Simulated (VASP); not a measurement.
Level of theory: PBEsol GGA, VASP's PBE PAW potentials (set 64) (plane waves; VASP 6.6.1).

Input for VASP

### INCAR
```
LREAL = .False.   ! projection in real space or not
LASPH = .True.
GGA = PS
ALGO = Normal
LCHARG = .False.
SIGMA = 0.1   ! width (eV)
EDIFF = 1E-6   ! SCF stop (eV)
LWAVE = .False.
NELM = 100   ! most electronic steps
ISIF = 3   ! ions, shape and volume
SYSTEM = TaSi2
PREC = Accurate
EDIFFG = -0.02
ISMEAR = 1   ! Methfessel-Paxton
NSW = 60   ! most ionic steps
ENCUT = 400   ! plane-wave cut-off (eV)
IBRION = 2
LMAXMIX = 6   ! l cut-off of mixed one-centre charges
```

**POSCAR**
```
TaSi2
1
    4.7581795569    -0.0000000000    -0.0000000000
   -2.3790897785     4.1207039481     0.0000000000
   -0.0000000000     0.0000000000     6.5687014521
Si Ta
6 3
Direct
  0.1592626232   0.3185252464   0.5000000000
  0.8407373768   0.1592626232   0.8333330000
  0.6814747536   0.8407373768   0.1666670000
  0.8407373768   0.6814747536   0.5000000000
  0.1592626232   0.8407373768   0.8333330000
  0.3185252464   0.1592626232   0.1666670000
  0.5000000000   0.0000000000   0.5000000000
  0.5000000000   0.5000000000   0.8333330000
  0.0000000000   0.5000000000   0.1666670000
```

KPOINTS:
```
kpoints
0
gamma
  7 7 4
0 0 0
```

POTCAR, in this order: Si Ta_pv (PBE.64 set). Program: vasp_std.

Unless said otherwise, spin-orbit coupling is left out, though it shifts the bands of the heavy elements here.

Problem. Estimate the energy per atom (σ→0), band gap (on the k-mesh).

Solution. 
- energy per atom (σ→0) = -8.595 eV/atom
- band gap (on the k-mesh) = none (metal, semimetal or under 0.01 eV)

### OSZICAR
```
...
DAV:  13    -0.773569960391E+02    0.55249E-06   -0.45510E-07  1272   0.335E-03
   1 F= -.77356996E+02 E0= -.77356815E+02  d E =-.773570E+02
       N       E                     dE             d eps       ncg     rms          rms(c)
DAV:   1    -0.773572318013E+02   -0.23521E-03   -0.97160E-03  1846   0.528E-01    0.733E-02
DAV:   2    -0.773571558243E+02    0.75977E-04   -0.33299E-04  2072   0.107E-01    0.343E-02
DAV:   3    -0.773571212845E+02    0.34540E-04   -0.83765E-05  1992   0.486E-02    0.966E-03
DAV:   4    -0.773571218311E+02   -0.54657E-06   -0.74514E-06  1856   0.141E-02
   2 F= -.77357122E+02 E0= -.77356913E+02  d E =-.125792E-03
```

The structure comes from a measured TaSi2 entry (P6_222) of the Crystallography Open Database, whose conditions weren't checked. This run relaxes it. Symmetry was kept, so distortions that lower it aren't found. The start is the result of an earlier pass, so the volume hardly changes and ends at 14.31 Å^3/atom. The electron count is odd and the run is not spin-polarised, which forces a metal.
